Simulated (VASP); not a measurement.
Wanted: the native input for a VASP 6.6.1 run.

- Task: single point
- Functional: PBE
- Dispersion: D3(BJ)
- Potentials or basis: VASP PAW PBE potentials, release 64 (Sn_d, Cl)
- Cutoff: 520 eV
- k mesh: 6 × 6 × 1
- Occupations: gaussian, width 0.02 eV
- Spin: no spin polarisation
- Dipole correction: yes
- Further INCAR settings: ALGO = Fast; EDIFF = 1e-06; NBANDS = 21

The structure of SnCl2 lies in POSCAR:

```
SnCl2
1.0
    4.0353524898      0.0000000000      0.0000000000
   -2.0176762449      3.4947177694      0.0000000000
    0.0000000000      0.0000000000     32.0000000000
Sn Cl
1 2
Direct
    0.0000000000      0.0000000000      0.5000000000
    0.3333333333      0.6666666667      0.5532808125
    0.3333333333      0.6666666667      0.4467191875
```

The cell was built by a generator and needn't be a form met in nature.

These files were run (other wordings do the same):

INCAR

```
SYSTEM = SnCl2
PREC = Accurate ; ENCUT = 520
EDIFF = 1E-6 ; ISMEAR = 0
SIGMA = 0.02 ; LREAL = .False.
LASPH = .True. ; NELM = 100
ALGO = Fast ; ISIF = 2
LWAVE = .False. ; LCHARG = .False.
LDIPOL = .True. ; IDIPOL = 3
DIPOL = 0.5 0.5 0.500 ; GGA = PE
IVDW = 12 ; NBANDS = 21
```

KPOINTS

```
Automatic mesh
0
Gamma
  6 6 1
  0 0 0
```

Potentials or basis: VASP PAW PBE potentials, release 64 (Sn_d, Cl).

The run is started by

```bash
$ cat potpaw_PBE.64/Sn_d/POTCAR potpaw_PBE.64/Cl/POTCAR > POTCAR
$ mpirun -np 1 vasp_std > vasp.out
```

It gave:

```yaml
Largest_force: 0.013 eV/Å
Band_gap_on_the_k_mesh: 2.75 eV, indirect (least direct gap 2.85 eV)
Dispersion_energy_per_atom: -0.153 eV
```

Caveat: spin-orbit coupling is left out, which moves the levels of the heavy elements.

Wall time 3.5 min on 1 thread of Intel(R) Xeon(R) Platinum 8375C CPU @ 2.90GHz (Ice Lake), with other jobs on the host, peak memory 0.5 GiB.
